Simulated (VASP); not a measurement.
These are RPBE GGA, VASP's PBE PAW potentials (set 64) (plane waves; VASP) values and carry that method's errors.

A VASP calculation is set up with these files.

INCAR:
```
ALGO = Normal
EDIFF = 1E-6
EDIFFG = -0.01
ENCUT = 520
GGA = RP
IBRION = 2
ISIF = 3
ISMEAR = 0
LASPH = .True.
LCHARG = .False.
LMAXMIX = 6
LREAL = .False.
LWAVE = .False.
NELM = 100
NSW = 60
PREC = Accurate
SIGMA = 0.05
SYSTEM = EuS
```

File KPOINTS:
```
Automatic mesh
0
Gamma
7 7 7
0 0 0
```

File POSCAR:
```
EuS
1
    0.0000000000     2.9850000000     2.9850000000
    2.9850000000     0.0000000000     2.9850000000
    2.9850000000     2.9850000000     0.0000000000
Eu S
1 1
Direct
  0.0000000000   0.0000000000   0.0000000000
  0.5000000000   0.5000000000   0.5000000000
```

POTCAR, in this order: Eu_2 S (PBE.64 set). Program: vasp_std.

The run wrote:

**OSZICAR**
```
       N       E                     dE             d eps       ncg     rms          rms(c)
DAV:   1     0.742056609102E+02    0.74206E+02   -0.59625E+03   456   0.111E+03
DAV:   2    -0.363858114106E+01   -0.77844E+02   -0.73434E+02   658   0.297E+02
DAV:   3    -0.101366969537E+02   -0.64981E+01   -0.62981E+01   735   0.663E+01
DAV:   4    -0.102489430932E+02   -0.11225E+00   -0.11210E+00   706   0.743E+00
DAV:   5    -0.102501293186E+02   -0.11862E-02   -0.11856E-02   725   0.762E-01    0.125E+01
DAV:   6    -0.994214900646E+01    0.30798E+00   -0.92552E-01   696   0.571E+00    0.892E+00
DAV:   7    -0.996899865136E+01   -0.26850E-01   -0.19484E-01   752   0.302E+00    0.321E+00
DAV:   8    -0.997879431121E+01   -0.97957E-02   -0.24708E-02   559   0.113E+00    0.128E-01
DAV:   9    -0.997995489258E+01   -0.11606E-02   -0.19410E-03   666   0.407E-01    0.172E-01
DAV:  10    -0.998077949563E+01   -0.82460E-03   -0.17546E-03   546   0.277E-01    0.102E-01
DAV:  11    -0.998075908347E+01    0.20412E-04   -0.28190E-04   610   0.114E-01    0.118E-02
DAV:  12    -0.998076230401E+01   -0.32205E-05   -0.13044E-05   624   0.316E-02    0.761E-03
DAV:  13    -0.998076303301E+01   -0.72900E-06   -0.15778E-06   598   0.999E-03
   1 F= -.99807630E+01 E0= -.99807630E+01  d E =-.998076E+01
       N       E                     dE             d eps       ncg     rms          rms(c)
DAV:   1    -0.998522341660E+01   -0.44611E-02   -0.81695E-02   640   0.272E+00    0.524E-01
DAV:   2    -0.998205354522E+01    0.31699E-02   -0.53312E-03   615   0.456E-01    0.206E-01
DAV:   3    -0.998128915427E+01    0.76439E-03   -0.16716E-03   688   0.326E-01    0.122E-01
DAV:   4    -0.998123305116E+01    0.56103E-04   -0.91118E-05   711   0.112E-01    0.825E-02
DAV:   5    -0.998122025988E+01    0.12791E-04   -0.65040E-05   697   0.906E-02    0.281E-02
DAV:   6    -0.998122138857E+01   -0.11287E-05   -0.54754E-06   613   0.153E-02    0.168E-03
DAV:   7    -0.998122156045E+01   -0.17189E-06   -0.94645E-08   319   0.386E-03
   2 F= -.99812216E+01 E0= -.99812216E+01  d E =-.458527E-03
       N       E                     dE             d eps       ncg     rms          rms(c)
DAV:   1    -0.998133522949E+01   -0.11384E-03   -0.19372E-03   655   0.423E-01    0.795E-02
DAV:   2    -0.998126203140E+01    0.73198E-04   -0.12589E-04   634   0.733E-02    0.316E-02
DAV:   3    -0.998124339579E+01    0.18636E-04   -0.39725E-05   688   0.503E-02    0.185E-02
DAV:   4    -0.998124086789E+01    0.25279E-05   -0.21360E-06   631   0.174E-02    0.124E-02
DAV:   5    -0.998123938297E+01    0.14849E-05   -0.13207E-06   465   0.141E-02    0.361E-03
DAV:   6    -0.998123917438E+01    0.20859E-06   -0.15954E-07   277   0.474E-03
   3 F= -.99812392E+01 E0= -.99812392E+01  d E =-.476141E-03
```

File OUTCAR:
```
------------------------ aborting loop because EDIFF is reached ----------------------------------------
  FORCE on cell =-STRESS in cart. coord.  units (eV):
  Direction    XX          YY          ZZ          XY          YZ          ZX
  --------------------------------------------------------------------------------------
  Total        0.0051750      0.0051750      0.0051750      0.0000000     -0.0000000      0.0000000
  in kB        0.1570482      0.1570482      0.1570482      0.0000000     -0.0000000      0.0000000
  external PRESSURE =       0.1570482 kB  Pullay stress =       0.0000000 kB
  volume of cell :       52.79
      direct lattice vectors                 reciprocal lattice vectors
    -0.000000000  2.977506257  2.977506257    -0.167925760  0.167925760  0.167925760
     2.977506257  0.000000000  2.977506257     0.167925760 -0.167925760  0.167925760
     2.977506257  2.977506257 -0.000000000     0.167925760  0.167925760 -0.167925760
  FREE ENERGIE OF THE ION-ELECTRON SYSTEM (eV)
  ---------------------------------------------------
  free  energy   TOTEN  =        -9.9812391744 eV

  energy  without entropy=       -9.9812391744  energy(sigma->0) =       -9.98123917

 reached required accuracy - stopping structural energy minimisation
```
(Selected blocks of OUTCAR.)

CONTCAR:
```
EuS
   1.00000000000000
    -0.0000000000000000    2.9775062566003743    2.9775062566003743
     2.9775062566003743    0.0000000000000000    2.9775062566003743
     2.9775062566003743    2.9775062566003743   -0.0000000000000000
  Eu              S
     1     1
Direct
     0.0000000000000000    0.0000000000000000    0.0000000000000000
     0.5000000000000000    0.5000000000000000    0.5000000000000000
```

The 4f electrons are frozen in the core of the lanthanide potential, so 4f levels, which can set the real gap, and their magnetism are missing.

The compound is EuS in the rock salt structure. This run relaxes it. Symmetry was kept, so distortions that lower it aren't found.
